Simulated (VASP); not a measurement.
Level of theory: PBE GGA, VASP's PBE PAW potentials (set 64) (plane waves; VASP 6.6.1).

Input for VASP

KPOINTS:
```
Automatic
0
G
 5 5 5
```

File POSCAR:
```
CsPbBr3
12.0103560
  0.5000000124   0.0000000000   0.0000000000
  0.0000000000   0.5000000124   0.0000000000
  0.0000000000   0.0000000000   0.5000000124
Cs Pb Br
1 1 3
direct
  0.0000000000   0.0000000000   0.0000000000
  0.5000000000   0.5000000000   0.5000000000
  0.5000000000   0.0000000000   0.5000000000
  0.0000000000   0.5000000000   0.5000000000
  0.5000000000   0.5000000000   0.0000000000
```

**INCAR**
```
ALGO = Normal
EDIFF = 1E-8
ENCUT = 400
GGA = PE
IBRION = 8
ISMEAR = 0
LASPH = .True.
LCHARG = .False.
LEPSILON = .True.
LMAXMIX = 4
LREAL = .False.
LWAVE = .False.
NELM = 100
NSW = 1
PREC = Accurate
SIGMA = 0.01
SYSTEM = CsPbBr3
```

POTCAR, in this order: Cs_sv Pb_d Br (PBE.64 set). Program: vasp_std.

The resulting files:

**OSZICAR**
```
...
RMM:  10    -0.200134084118E+01   -0.36047E-05   -0.55507E-06  1585   0.507E-03    0.748E-04
RMM:  11    -0.200136751689E+01   -0.26676E-04   -0.45409E-07  1651   0.235E-03    0.147E-04
RMM:  12    -0.200135866620E+01    0.88507E-05    0.70289E-08  1672   0.100E-03    0.114E-04
RMM:  13    -0.200135845689E+01    0.20932E-06   -0.67542E-07  1473   0.538E-04    0.243E-05
RMM:  14    -0.200135790897E+01    0.54792E-06    0.77763E-08  1236   0.359E-04    0.854E-06
 Linear response to external field, progress :
  Direction:   3
       N       E                     dE             d eps       ncg     rms          rms(c)
RMM:   1    -0.192929512279E+01   -0.19293E+01   -0.80675E+00  1711   0.538E+00
RMM:   2    -0.201139506479E+01   -0.82100E-01   -0.75672E-02  1530   0.122E+00    0.268E+00
RMM:   3    -0.187071483496E+01    0.14068E+00   -0.25439E-01  1418   0.219E+00    0.138E+00
RMM:   4    -0.193920661633E+01   -0.68492E-01   -0.27608E-01  1522   0.220E+00    0.339E-01
RMM:   5    -0.198600370413E+01   -0.46797E-01   -0.10328E-02  1591   0.607E-01    0.877E-02
RMM:   6    -0.199893570559E+01   -0.12932E-01   -0.12153E-03  1597   0.204E-01    0.396E-02
RMM:   7    -0.200061242498E+01   -0.16767E-02   -0.23413E-04  1606   0.763E-02    0.748E-03
RMM:   8    -0.200116018972E+01   -0.54776E-03   -0.51298E-05  1638   0.340E-02    0.530E-03
RMM:   9    -0.200133600111E+01   -0.17581E-03   -0.12641E-05  1643   0.128E-02    0.160E-03
RMM:  10    -0.200133969620E+01   -0.36951E-05   -0.66263E-06  1590   0.498E-03    0.673E-04
RMM:  11    -0.200136645921E+01   -0.26763E-04    0.29168E-07  1638   0.229E-03    0.129E-04
RMM:  12    -0.200135891318E+01    0.75460E-05   -0.21216E-07  1677   0.104E-03    0.113E-04
RMM:  13    -0.200135793597E+01    0.97721E-06    0.15772E-08  1507   0.558E-04    0.259E-05
RMM:  14    -0.200135757166E+01    0.36431E-06    0.23279E-08  1277   0.368E-04    0.130E-05
RMM:  15    -0.200135765987E+01   -0.88214E-07    0.18548E-07  1135   0.286E-04    0.525E-06
 Linear response DOF=           4
 Linear response progress:
  Degree of freedom:   1/  4
       N       E                     dE             d eps       ncg     rms          rms(c)
RMM:   1    -0.192978368882E+00   -0.19298E+00    0.80643E-02  1800   0.916E-01
RMM:   2    -0.194454617298E+00   -0.14762E-02   -0.41047E-03  1583   0.222E-01    0.217E-02
RMM:   3    -0.194689290501E+00   -0.23467E-03   -0.54309E-04  1571   0.863E-02    0.741E-03
RMM:   4    -0.194748540976E+00   -0.59250E-04   -0.48683E-05  1592   0.294E-02    0.457E-03
RMM:   5    -0.194820948648E+00   -0.72408E-04   -0.12270E-05  1566   0.153E-02    0.128E-03
RMM:   6    -0.194821186680E+00   -0.23803E-06   -0.14094E-06  1660   0.569E-03    0.807E-04
RMM:   7    -0.194810592711E+00    0.10594E-04   -0.33169E-07  1612   0.262E-03    0.322E-04
RMM:   8    -0.194815300885E+00   -0.47082E-05   -0.76006E-08  1532   0.109E-03    0.843E-05
RMM:   9    -0.194815292160E+00    0.87251E-08   -0.24987E-08  1663   0.557E-04    0.342E-05
 Linear response progress:
  Degree of freedom:   2/  4
       N       E                     dE             d eps       ncg     rms          rms(c)
RMM:   1    -0.340554640763E+00   -0.34055E+00   -0.23772E-01  1377   0.381E+00
RMM:   2    -0.342026124190E+00   -0.14715E-02   -0.93037E-03  1399   0.631E-01    0.724E-02
RMM:   3    -0.341722665831E+00    0.30346E-03   -0.61571E-04  1544   0.161E-01    0.479E-02
RMM:   4    -0.341239941577E+00    0.48272E-03   -0.91070E-05  1497   0.598E-02    0.507E-03
RMM:   5    -0.341239184078E+00    0.75750E-06   -0.10201E-05  1589   0.199E-02    0.284E-03
RMM:   6    -0.341277747893E+00   -0.38564E-04   -0.25445E-06  1590   0.895E-03    0.502E-04
RMM:   7    -0.341280950208E+00   -0.32023E-05   -0.44661E-07  1628   0.326E-03    0.285E-04
RMM:   8    -0.341285477227E+00   -0.45270E-05   -0.15131E-07  1576   0.148E-03    0.877E-05
RMM:   9    -0.341284815673E+00    0.66155E-06   -0.33815E-08  1619   0.696E-04    0.399E-05
RMM:  10    -0.341285134755E+00   -0.31908E-06   -0.14578E-08  1565   0.360E-04    0.921E-06
RMM:  11    -0.341285077607E+00    0.57148E-07   -0.11087E-08  1634   0.191E-04    0.578E-06
RMM:  12    -0.341285081310E+00   -0.37022E-08   -0.12125E-08  1651   0.117E-04    0.383E-06
 Linear response progress:
  Degree of freedom:   3/  4
       N       E                     dE             d eps       ncg     rms          rms(c)
RMM:   1    -0.149563294898E+00   -0.14956E+00    0.72742E-02  2601   0.134E+00
RMM:   2    -0.148629855858E+00    0.93344E-03   -0.64209E-03  2263   0.349E-01    0.373E-02
RMM:   3    -0.148898793662E+00   -0.26894E-03   -0.74701E-04  2405   0.137E-01    0.198E-02
RMM:   4    -0.149226393060E+00   -0.32760E-03   -0.93364E-05  2293   0.393E-02    0.750E-03
RMM:   5    -0.149310558313E+00   -0.84165E-04   -0.13927E-05  2514   0.168E-02    0.471E-03
RMM:   6    -0.149263140938E+00    0.47417E-04   -0.35630E-06  2326   0.814E-03    0.106E-03
RMM:   7    -0.149284028551E+00   -0.20888E-04   -0.47480E-07  2210   0.302E-03    0.506E-04
RMM:   8    -0.149286748256E+00   -0.27197E-05   -0.13346E-07  2384   0.160E-03    0.143E-04
RMM:   9    -0.149287053777E+00   -0.30552E-06   -0.15922E-08  2434   0.657E-04    0.720E-05
RMM:  10    -0.149287651910E+00   -0.59813E-06    0.88947E-09  2427   0.323E-04    0.215E-05
RMM:  11    -0.149287568474E+00    0.83436E-07    0.20792E-08  2591   0.138E-04    0.137E-05
RMM:  12    -0.149287629405E+00   -0.60931E-07   -0.53785E-08  2614   0.877E-05    0.439E-06
RMM:  13    -0.149287552120E+00    0.77285E-07   -0.17768E-07  2654   0.691E-05    0.157E-06
RMM:  14    -0.149287546667E+00    0.54538E-08   -0.19908E-07  2644   0.597E-05    0.113E-06
RMM:  15    -0.149287553465E+00   -0.67985E-08   -0.22241E-07  2408   0.553E-05    0.594E-07
RMM:  16    -0.149287558140E+00   -0.46753E-08   -0.18570E-07  2273   0.538E-05    0.103E-07
RMM:  17    -0.149287558168E+00   -0.27521E-10   -0.23593E-07  2114   0.531E-05    0.110E-07
RMM:  18    -0.149287558578E+00   -0.40980E-09   -0.20023E-07  2077   0.529E-05    0.395E-08
 Linear response progress:
  Degree of freedom:   4/  4
       N       E                     dE             d eps       ncg     rms          rms(c)
RMM:   1    -0.148376357726E+00   -0.14838E+00    0.10792E-01  1847   0.140E+00
RMM:   2    -0.148388252780E+00   -0.11895E-04   -0.17510E-03  1480   0.382E-01    0.100E-01
RMM:   3    -0.149009328443E+00   -0.62108E-03   -0.59401E-04  1561   0.153E-01    0.460E-02
RMM:   4    -0.149530200192E+00   -0.52087E-03   -0.16099E-04  1487   0.601E-02    0.926E-03
RMM:   5    -0.149577288157E+00   -0.47088E-04   -0.15616E-05  1654   0.219E-02    0.606E-03
RMM:   6    -0.149575704050E+00    0.15841E-05   -0.44791E-06  1548   0.106E-02    0.125E-03
RMM:   7    -0.149597584211E+00   -0.21880E-04   -0.71015E-07  1576   0.416E-03    0.124E-03
RMM:   8    -0.149598174367E+00   -0.59016E-06   -0.12588E-07  1583   0.165E-03    0.338E-04
RMM:   9    -0.149597196405E+00    0.97796E-06    0.29205E-08  1682   0.685E-04    0.987E-05
RMM:  10    -0.149597330296E+00   -0.13389E-06   -0.31374E-08  1581   0.275E-04    0.184E-05
RMM:  11    -0.149597130116E+00    0.20018E-06    0.94977E-08  1666   0.148E-04    0.176E-05
RMM:  12    -0.149597164389E+00   -0.34273E-07   -0.85027E-08  1743   0.871E-05    0.686E-06
RMM:  13    -0.149597198327E+00   -0.33938E-07   -0.14638E-08  1689   0.616E-05    0.157E-06
RMM:  14    -0.149597207061E+00   -0.87338E-08    0.71101E-08  1628   0.535E-05    0.103E-06
 Linear response finished
```

**OUTCAR**
```
------------------------ aborting loop because EDIFF is reached ----------------------------------------

 HEAD OF MICROSCOPIC STATIC DIELECTRIC TENSOR (INDEPENDENT PARTICLE, excluding Hartree and local field effects)
 ------------------------------------------------------
           4.364757     0.000000    -0.000000
          -0.000000     4.364757     0.000000
           0.000000     0.000000     4.364757
 ------------------------------------------------------

 MACROSCOPIC STATIC DIELECTRIC TENSOR (including local field effects in DFT)
 ------------------------------------------------------
           4.039864    -0.000000    -0.000000
          -0.000000     4.039864    -0.000000
           0.000000     0.000000     4.039864
 ------------------------------------------------------

 PIEZOELECTRIC TENSOR (including local field effects)  for field in x, y, z        (e  Angst)
          XX          YY          ZZ          XY          YZ          ZX
  --------------------------------------------------------------------------------
  x     0.00000     0.00000     0.00000     0.00000     0.00000     0.00000
  y     0.00000     0.00000     0.00000     0.00000     0.00000     0.00000
  z     0.00000     0.00000     0.00000     0.00000     0.00000     0.00000

 PIEZOELECTRIC TENSOR (including local field effects)  for field in x, y, z        (C/m^2)
          XX          YY          ZZ          XY          YZ          ZX
  --------------------------------------------------------------------------------
  x     0.00000     0.00000     0.00000     0.00000     0.00000     0.00000
  y     0.00000     0.00000     0.00000     0.00000     0.00000     0.00000
  z     0.00000     0.00000     0.00000     0.00000     0.00000     0.00000

 BORN EFFECTIVE CHARGES (including local field effects) (in |e|, cummulative output)
 ---------------------------------------------------------------------------------
 ion    1
    1     1.27155    -0.00000     0.00000
    2     0.00000     1.27155     0.00000
    3     0.00000     0.00000     1.27155
 ion    2
    1     4.16593    -0.00000    -0.00000
    2     0.00000     4.16593    -0.00000
    3     0.00000    -0.00000     4.16593
 ion    3
    1    -0.83309     0.00000    -0.00000
    2     0.00000    -3.77130    -0.00000
    3     0.00000     0.00000    -0.83309
 ion    4
    1    -3.77130     0.00000    -0.00000
    2     0.00000    -0.83309    -0.00000
    3    -0.00000     0.00000    -0.83309
 ion    5
    1    -0.83309    -0.00000    -0.00000
    2    -0.00000    -0.83309     0.00000
    3    -0.00000     0.00000    -3.77130

   1 f  =    2.402223 THz    15.093613 2PiTHz   80.129538 cm-1     9.934792 meV
             X         Y         Z           dx          dy          dz
      0.000000  0.000000  0.000000    -0.000769   -0.025910    0.000000
      3.002589  3.002589  3.002589    -0.011537   -0.388877    0.000000
      3.002589  0.000000  3.002589    -0.003662    0.903739    0.000000
      0.000000  3.002589  3.002589     0.026811   -0.123451    0.000000
      3.002589  3.002589  0.000000    -0.003662   -0.123451    0.000000

   2 f  =    2.402223 THz    15.093613 2PiTHz   80.129538 cm-1     9.934792 meV
             X         Y         Z           dx          dy          dz
      0.000000  0.000000  0.000000     0.000000    0.000000   -0.025921
      3.002589  3.002589  3.002589     0.000000    0.000000   -0.389048
      3.002589  0.000000  3.002589     0.000000   -0.000000   -0.123505
      0.000000  3.002589  3.002589    -0.000000    0.000000   -0.123505
      3.002589  3.002589  0.000000     0.000000    0.000000    0.904136

   3 f  =    2.402223 THz    15.093613 2PiTHz   80.129538 cm-1     9.934792 meV
             X         Y         Z           dx          dy          dz
      0.000000  0.000000  0.000000    -0.025910    0.000769    0.000000
      3.002589  3.002589  3.002589    -0.388877    0.011537   -0.000000
      3.002589  0.000000  3.002589    -0.123451   -0.026811    0.000000
      0.000000  3.002589  3.002589     0.903739    0.003662   -0.000000
      3.002589  3.002589  0.000000    -0.123451    0.003662   -0.000000

   4 f  =    1.227145 THz     7.710381 2PiTHz   40.933160 cm-1     5.075063 meV
             X         Y         Z           dx          dy          dz
      0.000000  0.000000  0.000000     0.238015   -0.078486    0.016125
      3.002589  3.002589  3.002589    -0.653995    0.215657   -0.044308
      3.002589  0.000000  3.002589     0.441677    0.050757    0.029924
      0.000000  3.002589  3.002589    -0.153923   -0.145644    0.029924
      3.002589  3.002589  0.000000     0.441677   -0.145644   -0.010428

   5 f  =    1.227145 THz     7.710381 2PiTHz   40.933160 cm-1     5.075063 meV
             X         Y         Z           dx          dy          dz
      0.000000  0.000000  0.000000    -0.079368   -0.237874    0.013706
      3.002589  3.002589  3.002589     0.218080    0.653608   -0.037659
      3.002589  0.000000  3.002589    -0.147281    0.153832    0.025433
      0.000000  3.002589  3.002589     0.051327   -0.441415    0.025433
      3.002589  3.002589  0.000000    -0.147281   -0.441415   -0.008863

   6 f  =    1.227145 THz     7.710381 2PiTHz   40.933160 cm-1     5.075063 meV
             X         Y         Z           dx          dy          dz
      0.000000  0.000000  0.000000     0.010990   -0.018086   -0.250246
      3.002589  3.002589  3.002589    -0.030198    0.049694    0.687604
      3.002589  0.000000  3.002589     0.020395    0.011696   -0.464374
      0.000000  3.002589  3.002589    -0.007107   -0.033561   -0.464374
      3.002589  3.002589  0.000000     0.020395   -0.033561    0.161833

   7 f  =    0.611556 THz     3.842518 2PiTHz   20.399303 cm-1     2.529190 meV
             X         Y         Z           dx          dy          dz
      0.000000  0.000000  0.000000    -0.000000   -0.000000    0.000000
      3.002589  3.002589  3.002589    -0.000000   -0.000000    0.000000
      3.002589  0.000000  3.002589    -0.069075   -0.000000    0.226626
      0.000000  3.002589  3.002589    -0.000000    0.666235   -0.226626
      3.002589  3.002589  0.000000     0.069075   -0.666235    0.000000

   8 f  =    0.611556 THz     3.842518 2PiTHz   20.399303 cm-1     2.529190 meV
...
```
(Selected blocks of OUTCAR.)

The dielectric response is not converged in the k-mesh: the Γ-centred 5×5×5 mesh misses the R point, where the gap of the cubic phase is smallest, so the electronic dielectric constant probably comes out too small. Spin–orbit coupling, which is strong in lead, was left out.

The compound is CsPbBr3 in the cubic perovskite structure, the ideal cubic form; the compound distorts at low or room temperature. It was relaxed first, which changed the volume by +7 %.
